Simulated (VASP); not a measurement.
# CoSi with PBE + D3(BJ) + U: from relaxation to properties, part 4 of 12

What structure does CoSi take at this level, and what are its properties? The start is a computed cell from the Materials Project.

VASP 6.6.1; PBE with D3(BJ), DFT+U (Co d 3 eV), spin-polarised from a ferromagnetic start; plane waves and PAW (Co, Si).

Still holding for the runs below: A U on the itinerant d states of such a compound is hard to justify; it moves the bands at the Fermi level.

So far. Step 2 (Relaxing cell and atoms (PBE + D3(BJ) + U)): It ends with a largest force of 0.005 eV/Å and a pressure of 0.07 GPa. Step 3 (Second relaxation): It ends with a largest force of 0.005 eV/Å and a pressure of -0.03 GPa. The volume moved by under 0.01 %: the run met its threshold at the first step.

## 4. Single point with fields (PBE + D3(BJ) + U)

A single point on the relaxed cell gives a clean self-consistent state, with density, ELF and potential written out.

Input file INCAR:

```
SYSTEM = CoSi
PREC = Accurate
ENCUT = 400
EDIFF = 1E-06
NELM = 100
ISMEAR = 0
SIGMA = 0.05
LREAL = .FALSE.
ALGO = Normal
GGA = PE
IVDW = 12
NBANDS = 43
ISPIN = 2
MAGMOM = 2 2 2 2 0 0 0 0
LDAU = .TRUE.
LDAUTYPE = 2
LDAUL = 2 -1
LDAUU = 3 0
LDAUJ = 0 0
LDAUPRINT = 1
LASPH = .TRUE.
LMAXMIX = 4
LORBIT = 11
LWAVE = .FALSE.
LCHARG = .TRUE.
ISIF = 2
LELF = .TRUE.
LVHAR = .TRUE.
```

Input file POSCAR:

```
CoSi
1.0
    4.3353836542      0.0000000000      0.0000000000
    0.0000000000      4.3353836542      0.0000000000
    0.0000000000      0.0000000000      4.3353836542
Co Si
4 4
Direct
    0.8542424464      0.6457575536      0.3542424464
    0.6457575536      0.3542424464      0.8542424464
    0.3542424464      0.8542424464      0.6457575536
    0.1457575536      0.1457575536      0.1457575536
    0.1565623114      0.3434376886      0.6565623114
    0.3434376886      0.6565623114      0.1565623114
    0.6565623114      0.1565623114      0.3434376886
    0.8434376886      0.8434376886      0.8434376886
```

Input file KPOINTS:

```
Automatic mesh
0
Gamma
6 6 6
0 0 0
```

The projector-augmented-wave data sets are Co and Si (PBE family, release 64).

Started as:

```bash
> mpirun -np 4 vasp_std
```

The log of the run:

```text
[banner, memory and clock lines left out]
running    4 mpi-ranks, on    1 nodes
 distrk:  each k-point on    4 cores,    1 groups
 distr:  one band on    1 cores,    4 groups

 POSCAR found type information on POSCAR CoSi
 POSCAR found :  2 types and       8 ions
 LDA part: xc-table for (Slater+PW92), standard interpolation
|                                                                             |
|           W    W    AA    RRRRR   N    N  II  N    N   GGGG   !!!           |
|           W    W   A  A   R    R  NN   N  II  NN   N  G    G  !!!           |
|           W    W  A    A  R    R  N N  N  II  N N  N  G       !!!           |
|           W WW W  AAAAAA  RRRRR   N  N N  II  N  N N  G  GGG   !            |
|           WW  WW  A    A  R   R   N   NN  II  N   NN  G    G                |
|           W    W  A    A  R    R  N    N  II  N    N   GGGG   !!!           |
|                                                                             |
|     The number of bands has been changed from the values supplied in        |
|     The orbitals not found in the WAVECAR file will be initialized with     |
|     random numbers, which is usually adequate. For correlated               |
|     calculations, however, you should redo the groundstate calculation.     |
|     I found NBANDS = 43. Now, NBANDS = 44.                                  |
|                                                                             |

 POSCAR, INCAR and KPOINTS ok, starting setup
 FFT: planning ... GRIDC
 FFT: planning ... GRID_SOFT
 FFT: planning ... GRID
 WAVECAR not read
 entering main loop
       N       E                     dE             d eps       ncg     rms          rms(c)
DAV:   1     0.332967497830E+03    0.33297E+03   -0.17869E+04  4224   0.114E+03
DAV:   2    -0.176638379169E+02   -0.35063E+03   -0.32378E+03  4248   0.284E+02
DAV:   3    -0.458700100824E+02   -0.28206E+02   -0.26484E+02  4732   0.951E+01
DAV:   4    -0.466518630782E+02   -0.78185E+00   -0.77730E+00  4948   0.156E+01
DAV:   5    -0.466767479630E+02   -0.24885E-01   -0.24877E-01  5344   0.248E+00    0.311E+01
DAV:   6    -0.510036758169E+02   -0.43269E+01   -0.41837E+01  5056   0.980E+01    0.231E+01
DAV:   7    -0.438113903747E+02    0.71923E+01   -0.23307E+01  4864   0.737E+01    0.812E+00
DAV:   8    -0.438736538627E+02   -0.62263E-01   -0.14914E+00  5360   0.658E+00    0.365E+00
DAV:   9    -0.439636294927E+02   -0.89976E-01   -0.14153E-01  6440   0.413E+00    0.166E+00
DAV:  10    -0.439910825192E+02   -0.27453E-01   -0.62171E-02  6032   0.213E+00    0.761E-01
DAV:  11    -0.439955251023E+02   -0.44426E-02   -0.18788E-02  5532   0.104E+00    0.292E-01
DAV:  12    -0.439964459368E+02   -0.92083E-03   -0.44003E-03  4632   0.569E-01    0.161E-01
DAV:  13    -0.439966912264E+02   -0.24529E-03   -0.31950E-04  5644   0.186E-01    0.458E-02
DAV:  14    -0.439967309287E+02   -0.39702E-04   -0.12097E-04  5024   0.973E-02    0.215E-02
DAV:  15    -0.439967370498E+02   -0.61211E-05   -0.11925E-05  4576   0.230E-02    0.873E-03
DAV:  16    -0.439967375384E+02   -0.48855E-06   -0.28787E-06  3168   0.129E-02
   1 F= -.48207271E+02 E0= -.48206580E+02  d E =-.138177E-02  mag=     0.0006
```

Run time: 38 s. Hardware: 4 MPI ranks of AMD EPYC 7R43, shared host; peak memory 0.51 GiB.

Parts of OUTCAR (step 4):

```text
 Found     24 irreducible k-points:

   k-points           NKPTS =     24   k-points in BZ     NKDIM =     24   number of bands    NBANDS=     44

   NELECT =      52.0000    total number of electrons

atom =   1  type =  1  l = 2

 onsite density matrix

spin component  1

  0.7671  0.0150 -0.0108 -0.0150  0.0049
  0.0150  0.7671  0.0011 -0.0150 -0.0118
 -0.0108  0.0011  0.7998 -0.0097  0.0000
 -0.0150 -0.0150 -0.0097  0.7671 -0.0069
  0.0049 -0.0118  0.0000 -0.0069  0.7998

spin component  2

  0.7670  0.0151 -0.0108 -0.0151  0.0049
  0.0151  0.7670  0.0011 -0.0151 -0.0118
 -0.0108  0.0011  0.7997 -0.0097  0.0000
 -0.0151 -0.0151 -0.0097  0.7670 -0.0069
  0.0049 -0.0118  0.0000 -0.0069  0.7997

 occupancies and eigenvectors

  o =  0.7478  v =  0.0000  0.0000  0.0000  0.0000  0.0000  0.1452  0.5964  0.1558  0.7416  0.2212      0.0000  0.0000  0.0000  0.0000  0.0000  0.0000  0.0000  0.0000  0.0000  0.0000
  o =  0.7478  v =  0.0000  0.0000  0.0000  0.0000  0.0000  0.7725 -0.5120  0.2212  0.2605 -0.1558      0.0000  0.0000  0.0000  0.0000  0.0000  0.0000  0.0000  0.0000  0.0000  0.0000
  o =  0.7480  v =  0.7725 -0.2598  0.2620  0.5127 -0.0649  0.0000  0.0000  0.0000  0.0000  0.0000      0.0000  0.0000  0.0000  0.0000  0.0000  0.0000  0.0000  0.0000  0.0000  0.0000
  o =  0.7480  v = -0.1460  0.7420  0.0649  0.5960  0.2620  0.0000  0.0000  0.0000  0.0000  0.0000      0.0000  0.0000  0.0000  0.0000  0.0000  0.0000  0.0000  0.0000  0.0000  0.0000
  o =  0.7971  v =  0.0000  0.0000  0.0000  0.0000  0.0000  0.5774  0.5774  0.0000 -0.5774  0.0000      0.0000  0.0000  0.0000  0.0000  0.0000  0.0000  0.0000  0.0000  0.0000  0.0000
  o =  0.7972  v = -0.5774 -0.5774 -0.0000  0.5774 -0.0000  0.0000  0.0000  0.0000  0.0000  0.0000      0.0000  0.0000  0.0000  0.0000  0.0000  0.0000  0.0000  0.0000  0.0000  0.0000
  o =  0.8038  v =  0.0000  0.0000  0.0000  0.0000  0.0000 -0.2153  0.0649  0.9431 -0.1504 -0.1935      0.0000  0.0000  0.0000  0.0000  0.0000  0.0000  0.0000  0.0000  0.0000  0.0000
  o =  0.8038  v =  0.0000  0.0000  0.0000  0.0000  0.0000  0.0494 -0.2111  0.1935 -0.1618  0.9431      0.0000  0.0000  0.0000  0.0000  0.0000  0.0000  0.0000  0.0000  0.0000  0.0000
  o =  0.8038  v =  0.2204 -0.1102 -0.8753  0.1102  0.4012  0.0000  0.0000  0.0000  0.0000  0.0000      0.0000  0.0000  0.0000  0.0000  0.0000  0.0000  0.0000  0.0000  0.0000  0.0000
  o =  0.8038  v =  0.0000 -0.1909  0.4012 -0.1909  0.8753  0.0000  0.0000  0.0000  0.0000  0.0000      0.0000  0.0000  0.0000  0.0000  0.0000  0.0000  0.0000  0.0000  0.0000  0.0000

atom =   2  type =  1  l = 2

 onsite density matrix

spin component  1

  0.7671 -0.0150 -0.0108  0.0150  0.0049
 -0.0150  0.7671 -0.0011 -0.0150  0.0118
 -0.0108 -0.0011  0.7998  0.0097  0.0000
  0.0150 -0.0150  0.0097  0.7671  0.0069
  0.0049  0.0118  0.0000  0.0069  0.7998

spin component  2

  0.7670 -0.0151 -0.0108  0.0151  0.0049
 -0.0151  0.7670 -0.0011 -0.0151  0.0118
 -0.0108 -0.0011  0.7997  0.0097  0.0000
  0.0151 -0.0151  0.0097  0.7670  0.0069
  0.0049  0.0118  0.0000  0.0069  0.7997

 occupancies and eigenvectors

  o =  0.7478  v =  0.0000  0.0000  0.0000  0.0000  0.0000  0.7821  0.4592  0.2336 -0.3229 -0.1363      0.0000  0.0000  0.0000  0.0000  0.0000  0.0000  0.0000  0.0000  0.0000  0.0000
  o =  0.7478  v =  0.0000  0.0000  0.0000  0.0000  0.0000  0.0787 -0.6379  0.1363 -0.7167  0.2336      0.0000  0.0000  0.0000  0.0000  0.0000  0.0000  0.0000  0.0000  0.0000  0.0000
  o =  0.7480  v =  0.0909 -0.6308  0.1401 -0.7218  0.2307  0.0000  0.0000  0.0000  0.0000  0.0000      0.0000  0.0000  0.0000  0.0000  0.0000  0.0000  0.0000  0.0000  0.0000  0.0000
  o =  0.7480  v =  0.7809  0.4692  0.2307 -0.3117 -0.1401  0.0000  0.0000  0.0000  0.0000  0.0000      0.0000  0.0000  0.0000  0.0000  0.0000  0.0000  0.0000  0.0000  0.0000  0.0000
  o =  0.7971  v =  0.0000  0.0000  0.0000  0.0000  0.0000  0.5774 -0.5774  0.0000  0.5774 -0.0000      0.0000  0.0000  0.0000  0.0000  0.0000  0.0000  0.0000  0.0000  0.0000  0.0000
  o =  0.7972  v = -0.5774  0.5774 -0.0000 -0.5774  0.0000  0.0000  0.0000  0.0000  0.0000  0.0000      0.0000  0.0000  0.0000  0.0000  0.0000  0.0000  0.0000  0.0000  0.0000  0.0000
  o =  0.8038  v =  0.0000  0.0000  0.0000  0.0000  0.0000 -0.2209 -0.1104  0.8759  0.1104 -0.3995      0.0000  0.0000  0.0000  0.0000  0.0000  0.0000  0.0000  0.0000  0.0000  0.0000
  o =  0.8038  v =  0.0000  0.0000  0.0000  0.0000  0.0000  0.0000  0.1913  0.3995  0.1913  0.8759      0.0000  0.0000  0.0000  0.0000  0.0000  0.0000  0.0000  0.0000  0.0000  0.0000
  o =  0.8038  v = -0.1278 -0.2194  0.1808 -0.0916 -0.9457  0.0000  0.0000  0.0000  0.0000  0.0000      0.0000  0.0000  0.0000  0.0000  0.0000  0.0000  0.0000  0.0000  0.0000  0.0000
  o =  0.8038  v =  0.1796 -0.0209 -0.9457 -0.2005 -0.1808  0.0000  0.0000  0.0000  0.0000  0.0000      0.0000  0.0000  0.0000  0.0000  0.0000  0.0000  0.0000  0.0000  0.0000  0.0000

atom =   3  type =  1  l = 2

 onsite density matrix

spin component  1

  0.7671 -0.0150  0.0108 -0.0150 -0.0049
 -0.0150  0.7671  0.0011  0.0150 -0.0118
  0.0108  0.0011  0.7998  0.0097  0.0000
 -0.0150  0.0150  0.0097  0.7671  0.0069
 -0.0049 -0.0118  0.0000  0.0069  0.7998

spin component  2

  0.7670 -0.0151  0.0108 -0.0151 -0.0049
 -0.0151  0.7670  0.0011  0.0151 -0.0118
  0.0108  0.0011  0.7997  0.0097  0.0000
[...]
o =  0.8038  v = -0.1992 -0.0178 -0.9628 -0.1813 -0.0124  0.0000  0.0000  0.0000  0.0000  0.0000      0.0000  0.0000  0.0000  0.0000  0.0000  0.0000  0.0000  0.0000  0.0000  0.0000

atom =   4  type =  1  l = 2

 onsite density matrix

spin component  1

  0.7671  0.0150  0.0108  0.0150 -0.0049
  0.0150  0.7671 -0.0011  0.0150  0.0118
  0.0108 -0.0011  0.7998 -0.0097  0.0000
  0.0150  0.0150 -0.0097  0.7671 -0.0069
 -0.0049  0.0118  0.0000 -0.0069  0.7998

spin component  2

  0.7670  0.0151  0.0108  0.0151 -0.0049
  0.0151  0.7670 -0.0011  0.0151  0.0118
  0.0108 -0.0011  0.7997 -0.0097  0.0000
  0.0151  0.0151 -0.0097  0.7670 -0.0069
 -0.0049  0.0118  0.0000 -0.0069  0.7997

 occupancies and eigenvectors

  o =  0.7478  v =  0.0000  0.0000  0.0000  0.0000  0.0000  0.6844 -0.6770 -0.1591 -0.0075  0.2188      0.0000  0.0000  0.0000  0.0000  0.0000  0.0000  0.0000  0.0000  0.0000  0.0000
  o =  0.7478  v =  0.0000  0.0000  0.0000  0.0000  0.0000  0.3865  0.3995 -0.2188 -0.7860 -0.1591      0.0000  0.0000  0.0000  0.0000  0.0000  0.0000  0.0000  0.0000  0.0000  0.0000
  o =  0.7480  v = -0.1227  0.7339 -0.0728 -0.6112 -0.2599  0.0000  0.0000  0.0000  0.0000  0.0000      0.0000  0.0000  0.0000  0.0000  0.0000  0.0000  0.0000  0.0000  0.0000  0.0000
  o =  0.7480  v =  0.7765 -0.2820 -0.2599 -0.4945  0.0728  0.0000  0.0000  0.0000  0.0000  0.0000      0.0000  0.0000  0.0000  0.0000  0.0000  0.0000  0.0000  0.0000  0.0000  0.0000
  o =  0.7971  v =  0.0000  0.0000  0.0000  0.0000  0.0000 -0.5774 -0.5774 -0.0000 -0.5774  0.0000      0.0000  0.0000  0.0000  0.0000  0.0000  0.0000  0.0000  0.0000  0.0000  0.0000
  o =  0.7972  v = -0.5774 -0.5774  0.0000 -0.5774 -0.0000  0.0000  0.0000  0.0000  0.0000  0.0000      0.0000  0.0000  0.0000  0.0000  0.0000  0.0000  0.0000  0.0000  0.0000  0.0000
  o =  0.8038  v =  0.0000  0.0000  0.0000  0.0000  0.0000  0.0000  0.1913  0.3995 -0.1913  0.8759      0.0000  0.0000  0.0000  0.0000  0.0000  0.0000  0.0000  0.0000  0.0000  0.0000
  o =  0.8038  v =  0.0000  0.0000  0.0000  0.0000  0.0000  0.2209 -0.1104  0.8759 -0.1104 -0.3995      0.0000  0.0000  0.0000  0.0000  0.0000  0.0000  0.0000  0.0000  0.0000  0.0000
  o =  0.8038  v =  0.0000  0.1909  0.4012 -0.1909  0.8753  0.0000  0.0000  0.0000  0.0000  0.0000      0.0000  0.0000  0.0000  0.0000  0.0000  0.0000  0.0000  0.0000  0.0000  0.0000
  o =  0.8038  v =  0.2204 -0.1102  0.8753 -0.1102 -0.4012  0.0000  0.0000  0.0000  0.0000  0.0000      0.0000  0.0000  0.0000  0.0000  0.0000  0.0000  0.0000  0.0000  0.0000  0.0000

 E-fermi :  12.8554

 spin component 1
 k-point     1 :       0.0000    0.0000    0.0000
  band No.  band energies     occupation
    ...
     23      11.8380      1.00000
     24      11.8380      1.00000
     25      12.8081      0.90946
     26      12.8081      0.90946
     27      12.8081      0.90946
     28      15.6819      0.00000
     29      15.6819      0.00000
     30      15.6819      0.00000
     31      16.0864      0.00000
     32      16.0864      0.00000
    ...

 k-point     2 :       0.1667    0.0000    0.0000
  band No.  band energies     occupation
    ...
     22      11.7866      1.00000
     23      11.8589      1.00000
     24      12.0237      1.00000
     25      12.5593      1.00000
     26      12.7279      0.99984
     27      13.3379      0.00000
     28      14.9838      0.00000
     29      15.1105      0.00000
     30      15.3732      0.00000
     31      15.6044      0.00000
    ...

 k-point     3 :       0.3333    0.0000    0.0000
  band No.  band energies     occupation
    ...
     22      11.6619      1.00000
     23      11.9349      1.00000
     24      12.0725      1.00000
     25      12.3908      1.00000
     26      12.5102      1.00000
     27      13.8492      0.00000
     28      14.4206      0.00000
     29      14.6267      0.00000
     30      14.7995      0.00000
     31      16.1134      0.00000
    ...

 k-point     4 :       0.5000    0.0000    0.0000
  band No.  band energies     occupation
    ...
     22      11.5469      1.00000
     23      12.0582      1.00000
     24      12.0582      1.00000
     25      12.3044      1.00000
     26      12.3044      1.00000
     27      13.9793      0.00000
     28      13.9793      0.00000
     29      14.5695      0.00000
     30      14.5695      0.00000
     31      17.4831      0.00000
    ...

 Edisp (eV)   -4.21053

  Total      -0.01252    -0.01252    -0.01252     0.00000    -0.00000     0.00000
  in kB      -0.24620    -0.24620    -0.24620     0.00000    -0.00000     0.00000
  external pressure =       -0.25 kB  Pullay stress =        0.00 kB

 POSITION                                       TOTAL-FORCE (eV/Angst)
 -----------------------------------------------------------------------------------
      3.70347      2.79961      1.53578        -0.002789      0.002789     -0.002789
      2.79961      1.53578      3.70347         0.002789     -0.002789     -0.002789
      1.53578      3.70347      2.79961        -0.002789     -0.002789      0.002789
      0.63191      0.63191      0.63191         0.002789      0.002789      0.002789
      0.67876      1.48893      2.84645        -0.002504      0.002504     -0.002504
      1.48893      2.84645      0.67876         0.002504     -0.002504     -0.002504
      2.84645      0.67876      1.48893        -0.002504     -0.002504      0.002504
      3.65663      3.65663      3.65663         0.002504      0.002504      0.002504
 -----------------------------------------------------------------------------------
    total drift:                                0.000000      0.000000      0.000000

  FREE ENERGIE OF THE ION-ELECTRON SYSTEM (eV)
  ---------------------------------------------------
  free  energy   TOTEN  =       -48.2072711661 eV

  energy  without entropy=      -48.2058893947  energy(sigma->0) =      -48.20658028

 magnetization (x)
# of ion       s       p       d       tot
------------------------------------------
    1       -0.000  -0.000   0.000   0.000
    2       -0.000  -0.000   0.000   0.000
    3       -0.000  -0.000   0.000   0.000
    4       -0.000  -0.000   0.000   0.000
    5       -0.000  -0.000   0.000  -0.000
    6       -0.000  -0.000   0.000  -0.000
    7       -0.000  -0.000   0.000  -0.000
    8       -0.000  -0.000   0.000  -0.000
--------------------------------------------------
tot         -0.000  -0.000   0.001   0.000

[... 10 parts as in an earlier step ...]

[... 8 further parts left out ...]
```

With spin, VASP writes an ELF for each channel.

Numbers from this step:

- SCF cycles: 16
- bands: 44
- pressure: -0.02462 GPa

Valence electrons inside each PAW sphere by angular momentum. Sphere charges, by row:

```
atom  s (e)  p (e)  d (e)  tot (e)
 Co1  0.457  0.669  7.758    8.884
 Co2  0.457  0.669  7.758    8.884
 Co3  0.457  0.669  7.758    8.884
 Co4  0.457  0.669  7.758    8.884
 Si5  0.724  0.915      0    1.639
 Si6  0.724  0.915      0    1.639
 Si7  0.724  0.915      0    1.639
 Si8  0.724  0.915      0    1.639
```

ELF of up spins in the ac plane at fractional y = 0.146, with atoms of Co and Si within 0.2 Å of it. It is the smooth field of the valence electrons, not physical close to the nuclei.

Ten even steps from '_' (0.00) to '@' (0.65), each cell a mean:
```
==--------==------====++**++
******++++++--::--==++++**##
%%%%%%%%##**==------==++**##
##%%@@@@%%**++==--====++++**
**##@@@@%%**++++******++==++
++##@@@@%%****##@@@@%%**====
++##@@@@%%####@@@@%%##**++==
++****######@@%%++--==**##**
========++##@@##--..::**%%##
--::..::--**@@%%--..--%%@@**
::______::++@@@@##++##@@%%++
..______..==##@@@@@@@@@@**==
..______..--++####%%%%##++--
::......::--====++++++**++--
```
Columns run along a (4.3 Å), rows up along c (4.3 Å). Atoms in or near the plane, at fractional coordinates: Co at (0.15, 0.15), Si at (0.66, 0.34).

Electrostatic potential energy in the ac plane at fractional y = 0.146, with atoms of Co and Si within 0.2 Å of it. With pseudopotentials it is smooth inside the atoms' cores, unlike the true potential.

Ten even steps from '_' (-93 eV) to '@' (0 eV), each cell a mean:
```
@@@@@@@@@@@@@@@@@@@@@@@@@@@@
@@@@@@@@@@@@@@@@@@@@@@@@@@@@
@@@@@@@@@@@@@@@@@@@@@@@@@@@@
@@@@%%@@@@@@@@@@@@@@@@@@@@@@
@@%%%%%%@@@@@@@@@@@@@@@@@@@@
@@@@%%@@@@@@@@@@@@@@@@@@@@@@
@@@@@@@@@@@@@@@@######@@@@@@
@@@@@@@@@@@@@@**--..--**@@@@
@@@@@@@@@@@@@@++..__..++%%@@
%%##**##@@@@@@++..__..++%%@@
**--..==##@@@@##==--==##@@@@
++____..**@@@@@@%%##%%@@@@@@
**::__--##@@@@@@@@@@@@@@@@@@
%%**++**%%@@@@@@@@@@@@@@@@@@
```
Columns run along a (4.3 Å; values clipped at the 3rd and 97th percentile), rows up along c (4.3 Å). Atoms in or near the plane, at fractional coordinates: Co at (0.15, 0.15), Si at (0.66, 0.34).

Valence density in the ac plane at fractional y = 0.146, with atoms of Co and Si within 0.2 Å of it. It is the smooth field of the valence electrons, not physical close to the nuclei.

Ten steps, logarithmic in the rise over the least value, from '_' (-0.1 e/Å³) to '@' (8.6 e/Å³), each cell a mean:
```
========--------======------
----==----------========----
----==----------========----
----======--------==--------
----======------------------
----======------------------
--------------======--------
--------------==--::--------
--======----==--::__::------
++******======--::__::======
**%%@@%%**======------======
##@@@@@@**==----============
##%%@@%%**==--------------==
++####**==----------------==
```
Columns run along a (4.3 Å), rows up along c (4.3 Å). Atoms in or near the plane, at fractional coordinates: Co at (0.15, 0.15), Si at (0.66, 0.34).

In this run the pressure is -0.02 GPa, small enough to go on.

(Part 4 of 12 ends here.)

[Lines on the potential files, build, host, timing and source positions are cut from VASP's logs without a mark.]

[Logs are printed without paths, hosts, clocks, repeated set-up lines and the standing remarks that a program may print on its own settings, such as how far it seeks lower states.]

[Hosts, paths, dates, database ids (printed as entryN), source tags and the programs' standing remarks are cut or masked in the printed files.]

[A measured line is paired with the nearest computed mode of its activity, which favours agreement.]

[In band tables of VASP the shares of atoms and orbitals are scaled to a sum of 1 inside the atoms' spheres.]
